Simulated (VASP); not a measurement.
Input:

```xyz
2
Lattice="0.0000 3.2445 3.2445 3.2445 0.0000 3.2445 3.2445 3.2445 0.0000" Properties=species:S:1:pos:R:3 pbc="T T T"
Sn     0.0000     0.0000     0.0000
Sn     1.6222     1.6222     1.6222
```

All values below come from PBEsol GGA, VASP's PBE PAW potentials (set 64) (plane waves; VASP). Numerical set-up: 400 eV cut-off, 6×6×6 Γ-centred mesh, Gaussian smearing of 0.050 eV, potentials Sn_d.

Energy and stress use the plane-wave basis of the starting cell.

The ions, cell shape and volume are relaxed. Predict the relaxed structure.

```xyz
2
Lattice="0.0000 3.2690 3.2690 3.2690 0.0000 3.2690 3.2690 3.2690 0.0000" Properties=species:S:1:pos:R:3 pbc="T T T"
Sn     0.0000     0.0000     0.0000
Sn     1.6345     1.6345     1.6345
```
Space group Fd-3m (227), at a tolerance of 0.03 Å.

How do energy and volume change from the first to the last step?

The energy (σ→0) changes by -2.5 meV/atom and the volume by +2.3 %, in 3 ionic steps.

The compound is Sn in the diamond structure, grey tin, stable below 13 °C. This run relaxes it. Symmetry was kept, so distortions that lower it aren't found.
